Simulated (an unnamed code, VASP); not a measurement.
# AlInP2 in two plane-wave programs, part 2 of 2

One calculation is typed for both programs; each brings its own data sets. How far apart do they land? Of the first pair: The structure shown is the start of the unnamed-code relaxation below; VASP solves that cell, so the two are compared at the walk's first step.

VASP 6.6.1 and the unnamed code.

So far: Starting point; the unnamed code: relaxation, LDA.

## Step 3: VASP: single point, LDA, start cell, pair 1

Level of this step: LDA; plane waves and PAW (Al, P, In_d) (VASP).

The same cell, functional (in two slightly different forms), mesh and smearing now go to VASP, with its own data sets.

Lines of VASP's logs that name or quote its potential files are left out.

The input, INCAR:

```
SYSTEM = AlInP2
PREC = Accurate
ENCUT = 400
EDIFF = 1E-06
NELM = 120
ISMEAR = -1
SIGMA = 0.02
LREAL = .FALSE.
ALGO = Normal
GGA = PW92
NBANDS = 68
LORBIT = 11
LWAVE = .FALSE.
LCHARG = .FALSE.
ISIF = 2
LASPH = .TRUE.
GGA_COMPAT = .FALSE.
EFERMI = MIDGAP
KPAR = 4
```

The input, POSCAR:

```
AlInP2
1.0
    4.1443530000      0.0000000000      0.0000000000
    0.0000000000      4.1443530000      0.0000000000
    0.0000000000      0.0000000000     21.7220000000
Al P In
4 8 4
Direct
    0.0000000000      0.0000000000      0.0000000000
    0.5000000000      0.5000000000      0.1150906915
    0.0000000000      0.0000000000      0.2301813829
    0.5000000000      0.5000000000      0.3452720744
    0.5000000000      0.0000000000      0.0575453457
    0.0000000000      0.5000000000      0.1726360372
    0.5000000000      0.0000000000      0.2877267287
    0.0000000000      0.5000000000      0.4028174201
    0.5000000000      0.0000000000      0.5278174201
    0.0000000000      0.5000000000      0.6627267287
    0.5000000000      0.0000000000      0.7976360372
    0.0000000000      0.5000000000      0.9325453457
    0.0000000000      0.0000000000      0.4603627659
    0.5000000000      0.5000000000      0.5952720744
    0.0000000000      0.0000000000      0.7301813829
    0.5000000000      0.5000000000      0.8650906915
```

The input, KPOINTS:

```
Automatic mesh
0
Gamma
6 6 2
0 0 0
```

The projector-augmented-wave data sets are Al, P and In_d (LDA family, release 64).

Run with:

```sh
$ mpirun -np 4 vasp_std
```

Numbers of over 12 decimals in the logs are rounded to 6 here.

The program printed:

```text
[banner, memory and clock lines left out]
running    4 mpi-ranks, on    1 nodes
 distrk:  each k-point on    1 cores,    4 groups
 distr:  one band on    1 cores,    1 groups

 POSCAR found type information on POSCAR AlP In
 POSCAR found :  3 types and      16 ions
|                                                                             |
|               ----> ADVICE to this user running VASP <----                  |
|                                                                             |
|     You enforced a specific xc type in the INCAR file but a different       |
|     [... a line on the potential file left out ...]
|     I HOPE YOU KNOW WHAT YOU ARE DOING!                                     |
|                                                                             |

 LDA part: xc-table for (Slater(with rela. corr.)+PW92), standard interpolation
 POSCAR, INCAR and KPOINTS ok, starting setup
 FFT: planning ... GRIDC
 FFT: planning ... GRID_SOFT
 FFT: planning ... GRID
 WAVECAR not read
 entering main loop
       N       E                     dE             d eps       ncg     rms          rms(c)
DAV:   1     0.779172323274E+03    0.77917E+03   -0.36879E+04  4352   0.126E+03
DAV:   2     0.377603566452E+02   -0.74141E+03   -0.70789E+03  4448   0.332E+02
DAV:   3    -0.786997829898E+02   -0.11646E+03   -0.11168E+03  5296   0.153E+02
DAV:   4    -0.863293006176E+02   -0.76295E+01   -0.75561E+01  5400   0.378E+01
DAV:   5    -0.867380291300E+02   -0.40873E+00   -0.40817E+00  6736   0.865E+00    0.154E+01
DAV:   6    -0.837152215534E+02    0.30228E+01   -0.59790E+00  6036   0.157E+01    0.889E+00
DAV:   7    -0.833700894783E+02    0.34513E+00   -0.27246E+00  6720   0.558E+00    0.270E+00
DAV:   8    -0.833149158649E+02    0.55174E-01   -0.46596E-01  6340   0.389E+00    0.176E+00
DAV:   9    -0.833158788428E+02   -0.96298E-03   -0.49790E-02  6000   0.196E+00    0.513E-01
DAV:  10    -0.833125463652E+02    0.33325E-02   -0.13293E-02  6316   0.954E-01    0.208E-01
DAV:  11    -0.833126286209E+02   -0.82256E-04   -0.16481E-03  5544   0.143E-01    0.193E-01
DAV:  12    -0.833126230979E+02    0.55231E-05   -0.89818E-05  6504   0.360E-02    0.177E-01
DAV:  13    -0.833125975222E+02    0.25576E-04   -0.14133E-05  6256   0.285E-02    0.304E-01
DAV:  14    -0.833125840891E+02    0.13433E-04   -0.16302E-04  4976   0.527E-02    0.145E-01
DAV:  15    -0.833125830784E+02    0.10107E-05   -0.24381E-05  5352   0.193E-02    0.110E-01
DAV:  16    -0.833125814219E+02    0.16565E-05   -0.18398E-06  3196   0.571E-03    0.856E-02
DAV:  17    -0.833125797436E+02    0.16783E-05   -0.24825E-06  3712   0.526E-03    0.532E-02
DAV:  18    -0.833125787808E+02    0.96277E-06   -0.12197E-06  2876   0.455E-03
   1 F= -.83312579E+02 E0= -.83312579E+02  d E =-.382230E-09
```

OUTCAR, selected parts (step 3):

```text
ion  position               nearest neighbor table
   1  0.000  0.000  0.000-   5 2.42   5 2.42  12 2.54  12 2.54
   2  0.500  0.500  0.115-   6 2.42   6 2.42   5 2.42   5 2.42
   3  0.000  0.000  0.230-   6 2.42   6 2.42   7 2.42   7 2.42
   4  0.500  0.500  0.345-   7 2.42   8 2.42   7 2.42   8 2.42
   5  0.500  0.000  0.058-   1 2.42   1 2.42   2 2.42   2 2.42
   6  0.000  0.500  0.173-   2 2.42   3 2.42   3 2.42   2 2.42
   7  0.500  0.000  0.288-   4 2.42   4 2.42   3 2.42   3 2.42
   8  0.000  0.500  0.403-   4 2.42   4 2.42  13 2.42  13 2.42
   9  0.500  0.000  0.528-  13 2.54  13 2.54  14 2.54  14 2.54
  10  0.000  0.500  0.663-  15 2.54  15 2.54  14 2.54  14 2.54
  11  0.500  0.000  0.798-  15 2.54  16 2.54  16 2.54  15 2.54
  12  0.000  0.500  0.933-  16 2.54  16 2.54   1 2.54   1 2.54
  13  0.000  0.000  0.460-   8 2.42   8 2.42   9 2.54   9 2.54
  14  0.500  0.500  0.595-   9 2.54  10 2.54   9 2.54  10 2.54
  15  0.000  0.000  0.730-  10 2.54  10 2.54  11 2.54  11 2.54
  16  0.500  0.500  0.865-  12 2.54  12 2.54  11 2.54  11 2.54

  LATTYP: Found a simple tetragonal cell.
 ALAT       =     4.1443530000
 C/A-ratio  =     5.2413488909

 Subroutine GETGRP returns: Found  4 space group operations
 (whereof  4 operations were pure point group operations)

The static configuration has the point symmetry C_2v.

 Found     32 irreducible k-points:

   k-points           NKPTS =     32   k-points in BZ     NKDIM =     32   number of bands    NBANDS=     68

   dimension x,y,z NGX =    28 NGY =   28 NGZ =  144
   dimension x,y,z NGXF=    56 NGYF=   56 NGZF=  288

   ENCUT  =  400.0 eV  29.40 Ry    5.42 a.u.   6.76  6.76 35.42*2*pi/ulx,y,z

   NELECT =     104.0000    total number of electrons

 k-points in reciprocal lattice and weights: Automatic mesh
   0.00000000  0.00000000  0.00000000       0.014
   0.16666667  0.00000000  0.00000000       0.028
   0.00000000  0.16666667  0.00000000       0.028
   0.33333333  0.00000000  0.00000000       0.028
   0.00000000  0.33333333  0.00000000       0.028
   0.50000000  0.00000000  0.00000000       0.014
   0.00000000  0.50000000  0.00000000       0.014
   0.16666667  0.16666667  0.00000000       0.056
   0.33333333  0.16666667  0.00000000       0.056
[...]
-0.33333333  0.50000000  0.50000000       0.028
   0.50000000  0.50000000  0.50000000       0.014

 average (electrostatic) potential at core
       1 -73.7927       2 -73.8503       3 -73.8507       4 -73.8402       5 -84.1934
       6 -84.1744       7 -84.1679       8 -84.3165       9 -84.0869      10 -84.0932
      11 -84.0953      12 -83.9989      13 -95.5655      14 -95.3264      15 -95.3222
      16 -95.3202

 E-fermi :   5.1148

 k-point     1 :       0.0000    0.0000    0.0000
  band No.  band energies     occupation
    ...
     48       4.0902      2.00000
     49       4.1207      2.00000
     50       4.7059      2.00000
     51       4.7172      2.00000
     52       4.7523      2.00000
     53       5.4861      0.00000
     54       5.5616      0.00000
     55       5.9218      0.00000
     56       6.0788      0.00000
     57       6.3209      0.00000
    ...

 k-point     2 :       0.1667    0.0000    0.0000
  band No.  band energies     occupation
    ...
     48       4.0907      2.00000
     49       4.1681      2.00000
     50       4.3472      2.00000
     51       4.3995      2.00000
     52       4.6221      2.00000
     53       5.8404      0.00000
     54       6.3640      0.00000
     55       6.7168      0.00000
     56       6.7535      0.00000
     57       6.9722      0.00000
    ...

 k-point     3 :       0.0000    0.1667    0.0000
  band No.  band energies     occupation
    ...
     48       4.1223      2.00000
     49       4.1483      2.00000
     50       4.3408      2.00000
     51       4.4226      2.00000
     52       4.6345      2.00000
     53       5.7908      0.00000
     54       6.2973      0.00000
     55       6.7201      0.00000
     56       6.7796      0.00000
     57       7.0146      0.00000
    ...

  Total      -10.8174061     -9.2116742     -2.5583309      0.0000000      0.0000000      0.0000000
  in kB      -46.4537124    -39.5581399    -10.9863648      0.0000000      0.0000000      0.0000000
  external PRESSURE =     -32.3327390 kB  Pullay stress =       0.0000000 kB

  energy-cutoff  :      400.00
  volume of cell :      373.09
      direct lattice vectors                 reciprocal lattice vectors
     4.144353000  0.000000000  0.000000000     0.241292187  0.000000000  0.000000000
     0.000000000  4.144353000  0.000000000     0.000000000  0.241292187  0.000000000
     0.000000000  0.000000000 21.722000000     0.000000000  0.000000000  0.046036277

 POSITION                                       TOTAL-FORCE (eV/Angst)
 -----------------------------------------------------------------------------------
      0.00000      0.00000      0.00000         0.000000      0.000000     -1.209298
      2.07218      2.07218      2.50000         0.000000      0.000000      0.007532
      0.00000      0.00000      5.00000         0.000000      0.000000      0.005217
      2.07218      2.07218      7.50000         0.000000      0.000000     -0.076055
      2.07218      0.00000      1.25000         0.000000      0.000000     -0.017232
      0.00000      2.07218      3.75000         0.000000      0.000000     -0.008244
      2.07218      0.00000      6.25000         0.000000      0.000000      0.032256
      0.00000      2.07218      8.75000         0.000000      0.000000     -1.412096
      2.07218      0.00000     11.46525         0.000000      0.000000      0.111133
      0.00000      2.07218     14.39575         0.000000      0.000000      0.000399
      2.07218      0.00000     17.32625         0.000000      0.000000     -0.002390
      0.00000      2.07218     20.25675         0.000000      0.000000      1.136881
      0.00000      0.00000     10.00000         0.000000      0.000000      1.375613
      2.07218      2.07218     12.93050         0.000000      0.000000     -0.006891
      0.00000      0.00000     15.86100         0.000000      0.000000     -0.000873
      2.07218      2.07218     18.79150         0.000000      0.000000      0.064047
 -----------------------------------------------------------------------------------
    total drift:                                0.000000      0.000000     -0.002712

  FREE ENERGIE OF THE ION-ELECTRON SYSTEM (eV)
  ---------------------------------------------------
  free  energy   TOTEN  =       -83.3125787808 eV

  energy  without entropy=      -83.3125787804  energy(sigma->0) =      -83.31257878

 total charge
# of ion       s       p       d       tot
------------------------------------------
    1        0.402   0.338   0.000   0.739
    2        0.401   0.361   0.000   0.762
    3        0.401   0.361   0.000   0.762
    4        0.402   0.361   0.000   0.763
    5        1.019   1.542   0.000   2.562
    6        1.019   1.546   0.000   2.565
    7        1.019   1.547   0.000   2.566
    8        1.024   1.555   0.000   2.579
    9        1.034   1.489   0.000   2.522
   10        1.035   1.484   0.000   2.519
   11        1.035   1.483   0.000   2.518
   12        1.030   1.476   0.000   2.505
   13        0.852   0.864   9.907  11.623
   14        0.845   0.785   9.896  11.526
   15        0.845   0.784   9.896  11.526
   16        0.844   0.784   9.895  11.523
--------------------------------------------------
tot         13.205  16.759  39.595  69.560

[... 3 further parts left out ...]
```

The run ends at a pressure of -3.23 GPa, with forces up to 1.4 eV/Å.

## Step 4: Differences

Known differences besides the potentials themselves: the cutoff is 420 eV in the unnamed code and 400 eV in VASP; VASP's log shows a relativistic correction to its local exchange, the unnamed code's none. Total energies have different zeros and are not compared.

Forces on 8 of the 16 atoms, those with the largest forces and the largest differences (eV/Å; atoms numbered as in POSCAR):

| atom | unnamed code x, y, z | VASP x, y, z |
| --- | --- | --- |
| Al1 | 0.000, 0.000, -1.210 | 0.000, 0.000, -1.209 |
| Al4 | 0.000, 0.000, -0.074 | 0.000, 0.000, -0.076 |
| P8 | 0.000, 0.000, -1.414 | 0.000, 0.000, -1.412 |
| P9 | 0.000, 0.000, 0.111 | 0.000, 0.000, 0.111 |
| P12 | 0.000, 0.000, 1.135 | 0.000, 0.000, 1.137 |
| In13 | 0.000, 0.000, 1.377 | 0.000, 0.000, 1.376 |
| In15 | 0.000, 0.000, 0.001 | 0.000, 0.000, -0.001 |
| In16 | 0.000, 0.000, 0.064 | 0.000, 0.000, 0.064 |

The forces differ by 0.7 meV/Å r.m.s., which is 0.2 % of the r.m.s. force of 0.373 eV/Å (both taken over all components).

## Step 5: unnamed code: relaxation, LDA

This run makes the geometry at which the two programs are then compared. The cell compared in this pair holds 367.60 Å³, against 373.09 Å³ for the pair before.

The structure compared here is the end of the unnamed-code relaxation.

This is the run of step 2 again, met here at its other cell.

## Step 6: VASP: single point, LDA, cell relaxed in part, pair 2

The same cell, functional (in two slightly different forms), mesh and smearing now go to VASP, with its own data sets.

Edit INCAR of step 3 so:

```diff
@@ -2,3 +2,3 @@
 PREC = Accurate
-ENCUT = 400
+ENCUT = 500
 EDIFF = 1E-06
```

The input, POSCAR:

```
AlInP2
1.0
    4.1443528445      0.0000000000      0.0000000000
    0.0000000000      4.1443528445      0.0000000000
    0.0000000000      0.0000000000     21.4025983566
Al P In
4 8 4
Direct
    0.0000000000      0.0000000000      0.9951581210
    0.5000000000      0.5000000000      0.1099823503
    0.0000000000      0.0000000000      0.2251276967
    0.5000000000      0.5000000000      0.3401847830
    0.5000000000      0.0000000000      0.0525190700
    0.0000000000      0.5000000000      0.1675846228
    0.5000000000      0.0000000000      0.2827412107
    0.0000000000      0.5000000000      0.3968270605
    0.5000000000      0.0000000000      0.5327745247
    0.0000000000      0.5000000000      0.6677547825
    0.5000000000      0.0000000000      0.8027827461
    0.0000000000      0.5000000000      0.9385404713
    0.0000000000      0.0000000000      0.4650740530
    0.5000000000      0.5000000000      0.6002012291
    0.0000000000      0.0000000000      0.7352695418
    0.5000000000      0.5000000000      0.8703798634
```

KPOINTS is that of step 3.

Run with:

```sh
$ mpirun -np 4 vasp_std
```

The program printed:

```text
[banner, memory and clock lines left out]
running    4 mpi-ranks, on    1 nodes
[...]
[... a notice as in an earlier step ...]

 LDA part: xc-table for (Slater(with rela. corr.)+PW92), standard interpolation
 POSCAR, INCAR and KPOINTS ok, starting setup
[...]
entering main loop
       N       E                     dE             d eps       ncg     rms          rms(c)
DAV:   1     0.868848478791E+03    0.86885E+03   -0.41598E+04  4352   0.149E+03
DAV:   2     0.594583748862E+02   -0.80939E+03   -0.77394E+03  4400   0.373E+02
DAV:   3    -0.769906688021E+02   -0.13645E+03   -0.13027E+03  5232   0.167E+02
DAV:   4    -0.866208796451E+02   -0.96302E+01   -0.95181E+01  5400   0.422E+01
[...]
DAV:  14    -0.836393868990E+02   -0.51075E-05   -0.38088E-05  4740   0.187E-02    0.424E-02
DAV:  15    -0.836393825057E+02    0.43933E-05   -0.25886E-05  4652   0.187E-02    0.142E-02
DAV:  16    -0.836393824755E+02    0.30159E-07   -0.30319E-06  4100   0.884E-03
   1 F= -.83639382E+02 E0= -.83639382E+02  d E =-.634069E-10
```

From OUTCAR (step 6):

```text
  Total       -9.0426285     -8.9960703      0.0779730      0.0000000      0.0000000      0.0000000
  in kB      -39.4117139    -39.2087933      0.3398403      0.0000000      0.0000000      0.0000000
  external PRESSURE =     -26.0935556 kB  Pullay stress =       0.0000000 kB

 POSITION                                       TOTAL-FORCE (eV/Angst)
 -----------------------------------------------------------------------------------
      0.00000      0.00000     21.29897         0.000000      0.000000     -0.015437
      2.07218      2.07218      2.35391         0.000000      0.000000      0.013757
      0.00000      0.00000      4.81832         0.000000      0.000000      0.009597
      2.07218      2.07218      7.28084         0.000000      0.000000      0.006827
      2.07218      0.00000      1.12404         0.000000      0.000000      0.000200
      0.00000      2.07218      3.58675         0.000000      0.000000     -0.005463
      2.07218      0.00000      6.05140         0.000000      0.000000     -0.005875
      0.00000      2.07218      8.49313         0.000000      0.000000      0.002047
      2.07218      0.00000     11.40276         0.000000      0.000000     -0.029243
      0.00000      2.07218     14.29169         0.000000      0.000000     -0.003062
      2.07218      0.00000     17.18164         0.000000      0.000000      0.007995
      0.00000      2.07218     20.08720         0.000000      0.000000      0.007800
      0.00000      0.00000      9.95379         0.000000      0.000000      0.008702
      2.07218      2.07218     12.84587         0.000000      0.000000      0.011450
      0.00000      0.00000     15.73668         0.000000      0.000000     -0.000744
      2.07218      2.07218     18.62839         0.000000      0.000000     -0.008552
 -----------------------------------------------------------------------------------
    total drift:                                0.000000      0.000000     -0.000602

  FREE ENERGIE OF THE ION-ELECTRON SYSTEM (eV)
  ---------------------------------------------------
  free  energy   TOTEN  =       -83.6393824755 eV

  energy  without entropy=      -83.6393824754  energy(sigma->0) =      -83.63938248

[... 1 part as in an earlier step ...]

[... 2 further parts left out ...]
[key lines of the parts left out:]
E-fermi :   5.2602
```

The run ends at a pressure of -2.61 GPa, with forces up to 0.029 eV/Å.

## Step 7: Comparison

What differs besides the data sets and the points named for the pairs above, as far as they apply: the cutoff is 420 eV in the unnamed code and 500 eV in VASP; the unnamed code's pressure holds a Pulay correction, VASP's none. Total energies have different zeros and are not compared.

Compared:

| quantity | unnamed code | VASP | difference |
| --- | --- | --- | --- |
| pressure (GPa) | -2.61 | -2.61 | 0.00 |
| gap on the k mesh (eV) | 0.793 | 0.794 | -0.001 |

A gap on the mesh is an upper bound, since the band edges may lie between its points.

## Step 8: What came out

| Property | Result |
| --- | --- |
| r.m.s. force difference (single point, LDA, start cell, pair 1) | 0.17 % of the r.m.s. force |
| difference in gap on the k mesh (single point, LDA, cell relaxed in part, pair 2) | -7.5e-4 eV |

In words: The r.m.s. force difference is 0.17 % of the r.m.s. force (single point, LDA, start cell, pair 1), within the 3 % picked in this series as the mark of a large difference. How closely two codes agree says nothing of how well the functional describes the real material.

[Lines on the potential files, build, host, timing and source positions are cut from VASP's logs without a mark.]

[Logs are printed without paths, hosts, clocks, repeated set-up lines and the standing remarks that a program may print on its own settings, such as how far it seeks lower states.]

[Hosts, paths, dates, database ids (printed as entryN), source tags and the programs' standing remarks are cut or masked in the printed files.]

[VASP runs that did not converge can be left out without a line of their own.]
